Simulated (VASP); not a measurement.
# LuGaN2 (P1) in VASP: single point with PBEsol

Aim: the single point of LuGaN2 with PBEsol.

Everything below comes from runs of VASP 6.6.1. Logs are shortened: lines on timing, memory, paths and dates and some standing lists are left out, and cuts for length are marked.

## 1. The cell of the first run

The typed cell holds 4 atoms: a = 5.397 Å, b = 5.397 Å, c = 5.397 Å, α = 34.69°, β = 34.69°, γ = 34.69°.

## 2. Single point, PBEsol

Contents of INCAR:

```
PREC = Accurate ; ENCUT = 520
EDIFF = 1E-6 ; ISMEAR = -1
SIGMA = 0.112 ; LREAL = F
LASPH = T ; NELM = 60
ALGO = Normal ; ISIF = 2
LWAVE = F ; LCHARG = T
GGA = PS ; LELF = T
LVHAR = T ; NBANDS = 32
```

Contents of KPOINTS:

```
regular mesh
0
Gamma
  6 6 6
```

Contents of POSCAR:

```
LuGaN2
1.0
    1.6090532517      0.9289873280      5.0670006812
   -1.6090532517      0.9289873280      5.0670006812
    0.0000000000     -1.8579746560      5.0670006812
Ga Lu N
1 1 2
Direct
    1.0291241048     -0.0052232657     -0.0148366369
    0.4791773874      0.5071161768      0.5064392132
    0.2223091646      0.2740818451      0.3002258163
    0.7032460827      0.7672470721      0.7916865292
```

Potentials or basis: VASP PAW PBE potentials, release 64 (Ga_d, Lu, N).

Run with:

```bash
> cat potpaw_PBE.64/Ga_d/POTCAR potpaw_PBE.64/Lu/POTCAR potpaw_PBE.64/N/POTCAR > POTCAR
> mpirun -np 1 vasp_std > vasp.out
```

OUTCAR:

```text
PREC = Accurate
   ENCUT = 520
   EDIFF = 1E-6
   ISMEAR = -1
   LREAL = F
   LASPH = T
   NELM = 60
   ISIF = 2
   GGA = PS

 ion  position               nearest neighbor table
   1  0.029  0.995  0.985-   3 2.03   4 2.09   3 2.12   4 2.32   3 2.32   2 3.03   2 3.05   2 3.14
                             2 3.15   2 3.24   2 3.25
   2  0.479  0.507  0.506-   4 2.13   4 2.19   4 2.27   3 2.36   3 2.41   3 2.47   1 3.03   1 3.05
                             1 3.14   1 3.15   1 3.24   1 3.25
   3  0.222  0.274  0.300-   1 2.03   1 2.12   1 2.32   2 2.36   2 2.41   2 2.47
   4  0.703  0.767  0.792-   1 2.09   2 2.13   2 2.19   2 2.27   1 2.32

  LATTYP: Found a trigonal (rhomboedric) cell.
 ALAT       =     5.3969033460
 COS(alpha) =     0.8222205535

  Lattice vectors:

 A1 = (   1.6090532517,   0.9289873280,   5.0670006812)
 A2 = (  -1.6090532517,   0.9289873280,   5.0670006812)
 A3 = (   0.0000000000,  -1.8579746560,   5.0670006812)

Analysis of symmetry for initial positions (statically):
=====================================================================
 Subroutine PRICEL returns:
 Original cell was already a primitive cell.

 Routine SETGRP: Setting up the symmetry group for a
 trigonal (rhombohedral) supercell.

 Subroutine GETGRP returns: Found  1 space group operations
 (whereof  1 operations were pure point group operations)
 out of a pool of 12 trial point group operations.

The static configuration has the point symmetry C_1 .

Analysis of symmetry for dynamics (positions and initial velocities):
=====================================================================
 Subroutine PRICEL returns:
 Original cell was already a primitive cell.

 Routine SETGRP: Setting up the symmetry group for a
 trigonal (rhombohedral) supercell.

 Subroutine GETGRP returns: Found  1 space group operations
 (whereof  1 operations were pure point group operations)
 out of a pool of 12 trial point group operations.

The dynamic configuration has the point symmetry C_1 .

 Subroutine INISYM returns: Found  1 space group operations
 (whereof  1 operations are pure point group operations),
 and found     1 'primitive' translations

----------------------------------------------------------------------------------------

                                     Primitive cell

  volume of cell :      45.4446

  direct lattice vectors                    reciprocal lattice vectors
     1.609053252  0.928987328  5.067000681     0.310741736  0.179406825  0.065785137
    -1.609053252  0.928987328  5.067000681    -0.310741736  0.179406825  0.065785137
[... 84 lines left out ...]
   LNONCOLLINEAR =      F non collinear calculations
   LSORBIT =      F    spin-orbit coupling
   LASPH  =      T    aspherical Exc in radial PAW
   ENCUT  =  520.0 eV  38.22 Ry    6.18 a.u.  10.03 10.03 10.03*2*pi/ulx,y,z
   NELM   =     60;   NELMIN=  2; NELMDL= -5     # of ELM steps
   EDIFF  = 0.1E-05   stopping-criterion for ELM
   LREAL  =      F    real-space projection
   EDIFFG = 0.1E-04   stopping-criterion for IOM
   NSW    =      0    number of steps for IOM
   IBRION =     -1    ionic relax: 0-MD 1-quasi-New 2-CG
   NFREE  =      0    steps in history (QN), initial steepest desc. (CG)
   ISIF   =      2    stress and relaxation
   ISYM   =      2    0-nonsym 1-usesym 2-fastsym
   POTIM  = 0.5000    time-step for ionic-motion
   TEBEG  =    0.0;   TEEND  =   0.0 temperature during run
   PSTRESS=    0.0 pullay stress
   NELECT =      48.0000    total number of electrons
   NUPDOWN=      -1.0000    fix difference up-down
   EMIN   =  10.00;   EMAX   =-10.00  energy-range for DOS
   EFERMI =   0.00;   METHOD = LEGACY
   ISMEAR =    -1;   SIGMA  =   0.11  broadening in eV -4-tet -1-fermi 0-gaus
   EFERMI_NEDOS =   21; number of points for ismear=-14 and -15
   IALGO  =     38    algorithm
   IMIX   =      4    mixing-type and parameters
     AMIX     =   0.40;   BMIX     =  1.00
     AMIX_MAG =   1.60;   BMIX_MAG =  1.00
  volume/ion in A,a.u.               =      11.36        76.67
  Fermi-wavevector in a.u.,A,eV,Ry     =   1.667226  3.150600 37.819326  2.779642
  Thomas-Fermi vector in A             =   2.753285
   LORBIT       =      0    0 simple, 1 ext, 2 COOP (PROOUT), +10 PAW based schemes
   GGA     = PS    functional components
   LHFCALC =     F    Hartree Fock is set to
   AEXX    =    0.0000 exact exchange contribution
   IVDW    =     0    specifies the selected vdW correction
   LEPSILON=     F    determine dielectric tensor
   LRPA    =     F    only Hartree local field effects (RPA)
 non-spin polarized calculation
  energy-cutoff  :      520.00
  volume of cell :       45.44
 maximum number of plane-waves:      1246
   NGX = 21   NGY = 21   NGZ = 21

 number of electron      47.9999997 magnetization

 Free energy of the ion-electron system (eV)
  ---------------------------------------------------
  ext. energy  EPLUGINS =         0.00000000
  ---------------------------------------------------
  free energy    TOTEN  =       -29.10653932 eV

  energy without entropy =      -29.10650821  energy(sigma->0) =      -29.10652376

 E-fermi :   6.1136     XC(G=0): -12.9699

 val. band max:        5.2044225708   @ k =   0.0000   0.0000   0.0000
 cond. band min:       6.9057550705   @ k =   0.5000   0.5000  -0.0000
 fundamental gap:      1.7013324997
 Fermi energy:         6.1136414119

 k-point     1 :       0.0000    0.0000    0.0000
  band No.  band energies     occupation
      1     -49.2075      2.00000
      2     -20.2887      2.00000
      3     -19.6593      2.00000
      4     -19.6459      2.00000
      5     -10.3141      2.00000
      6      -8.9756      2.00000
[... 829 lines left out ...]
     31      15.1814      0.00000
     32      15.7699      0.00000

 [... further k-points ...]
[... 5 lines left out ...]
  --------------------------------------------------------------------------------------
  -------------------------------------------------------------------------------------
  Total        0.3207938      1.6763465      0.3917602     -0.2395402     -0.8912001     -0.3158399
  in kB       11.3097796     59.1006086     13.8117438     -8.4451336    -31.4197988    -11.1351251
  external PRESSURE =      28.0740440 kB  Pullay stress =       0.0000000 kB

 VOLUME and BASIS-vectors are now :
 -----------------------------------------------------------------------------
  energy-cutoff  :      520.00
  volume of cell :       45.44
      direct lattice vectors                 reciprocal lattice vectors
     1.609053252  0.928987328  5.067000681     0.310741736  0.179406825  0.065785137
    -1.609053252  0.928987328  5.067000681    -0.310741736  0.179406825  0.065785137
     0.000000000 -1.857974656  5.067000681     0.000000000 -0.358813649  0.065785137

 POSITION                                       TOTAL-FORCE (eV/Angst)
 -----------------------------------------------------------------------------------
     -1.55379     -0.87922     10.17993        -0.242117     -0.402963     -0.763829
     -0.04495     -0.02470      7.56368        -0.320073     -0.572805      1.695981
     -0.08330     -0.09667      4.03646         0.079447      0.338833     -0.314876
     -0.10298     -0.10486     11.46247         0.482742      0.636935     -0.617276
 -----------------------------------------------------------------------------------
    total drift:                                0.000015      0.000134      0.000459

  FREE ENERGIE OF THE ION-ELECTRON SYSTEM (eV)
  ---------------------------------------------------
  free  energy   TOTEN  =       -29.1065393178 eV

  energy  without entropy=      -29.1065082086  energy(sigma->0) =      -29.10652376
```

Wall time 11 min (1 thread of AMD EPYC 7R13, shared host); peak memory 0.35 GiB.

What came out:

```
Free energy            : -29.1065 eV
Pressure               : 2.8 GPa
Largest force          : 1.818 eV/Å
Band gap on the k mesh : 1.70 eV, indirect (least direct gap 1.92 eV)
```

Forces on the atoms (eV/Å):
```
Ga  -0.242 -0.403 -0.764
Lu  -0.320 -0.573  1.696
N    0.079  0.339 -0.315
N    0.483  0.637 -0.617
```

Stress tensor (GPa, compression positive):
```
 1.13 -0.84 -1.11
-0.84  5.91 -3.14
-1.11 -3.14  1.38
```

Levels at points of the mesh, in eV from the valence-band top:
| k point | band 21 | band 22 | band 23 | band 24 | band 25 | band 26 | band 27 | band 28 |
| --- | --- | --- | --- | --- | --- | --- | --- | --- |
| (0.00, 0.00, 0.00) | -2.17 | -0.43 | -0.21 | 0.00 | 1.92 | 4.40 | 4.63 | 4.93 |
| (0.50, 0.00, 0.00) | -3.03 | -3.00 | -0.98 | -0.47 | 3.05 | 4.53 | 7.07 | 7.42 |
| (0.00, 0.50, 0.00) | -3.01 | -2.93 | -0.99 | -0.43 | 2.97 | 4.24 | 7.02 | 7.63 |
| (0.00, 0.00, 0.50) | -3.01 | -2.98 | -0.94 | -0.40 | 2.84 | 4.28 | 6.94 | 7.76 |
| (0.50, 0.50, 0.00) | -2.12 | -1.71 | -1.60 | -1.23 | 1.70 | 3.03 | 5.63 | 7.43 |
| (0.50, 0.00, 0.50) | -2.15 | -1.73 | -1.58 | -1.26 | 1.81 | 3.01 | 5.61 | 7.46 |
| (0.00, 0.50, 0.50) | -2.05 | -1.84 | -1.66 | -1.45 | 2.03 | 3.13 | 5.70 | 7.50 |
| (0.50, 0.50, 0.50) | -2.22 | -2.16 | -0.43 | -0.16 | 3.17 | 4.18 | 4.73 | 4.99 |

Caveat: the PAW data sets were made with another functional, which shifts forces and pressure a little; spin-orbit coupling is left out, which moves the levels of the heavy elements. A k mesh can miss the band edges.
